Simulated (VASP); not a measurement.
VASP runs on CeO$_{2}$ (space group Fm-3m) share one base input (PBE GGA, plane waves, VASP's PBE PAW potentials (set 64)) and change the settings named in each case.

**KPOINTS**
```
Automatic mesh
0
Gamma
7 7 7
0 0 0
```

**INCAR**
```
GGA = PE   ! PBE
LWAVE = .False.
ENCUT = 400
LCHARG = .False.
ALGO = Normal
PREC = Accurate
LASPH = .True.   ! aspherical one-centre terms
LREAL = .False.
NELM = 100
ISIF = 2   ! forces and stress, cell fixed
ISMEAR = -1
EDIFF = 1E-6
SIGMA = 0.01   ! width (eV)
LMAXMIX = 6
SYSTEM = CeO2
```

### POSCAR
```
CeO2
1.0
  0.0000000000   2.7432930000   2.7432930000
  2.7432930000   0.0000000000   2.7432930000
  2.7432930000   2.7432930000   0.0000000000
Ce O
1 2
Cart
  0.0000000000   0.0000000000   0.0000000000
  1.3716465000   1.3716465000   1.3716465000
  4.1149395000   4.1149395000   4.1149395000
```

POTCAR, in this order: Ce O (PBE.64 set). Program: vasp_std.

| change | E(σ→0) (eV/atom) | pressure (GPa) |
|---|---|---|
| base run | -8.7568 | -6.97 |
| GGA = PS | -9.1769 | -13.38 |
| GGA_COMPAT = .FALSE., LNONCOLLINEAR = .TRUE., LSORBIT = .TRUE., MAGMOM = 0.0 0.0 0.0 0.0 0.0 0.0 0.0 0.0 0.0, program vasp_ncl | -8.8678 | -6.97 |
| KPOINTS 5×5×5 Γ-centred mesh | -8.7572 | -6.97 |
| LDAU = .TRUE., LDAUJ = 0 0, LDAUL = 3 -1, LDAUTYPE = 2, LDAUU = 2.0 0 | -8.4818 | -5.53 |
 Energies of different potentials or functionals have different zeros.  At 400 eV the pressure can carry a Pulay error.

Left out are runs that ran out of time, are held back, or changed the cell or the kind of run, fixed moments of cells without a moment, rows past the twelfth, gaps on odd meshes, pressures of charged cells and columns that move by less than the noise.

The structure comes from a computed database's CeO2 entry; how it stands against other phases isn't given here. The cell was not relaxed at this level, its lattice was scaled by up to 2.5 %.
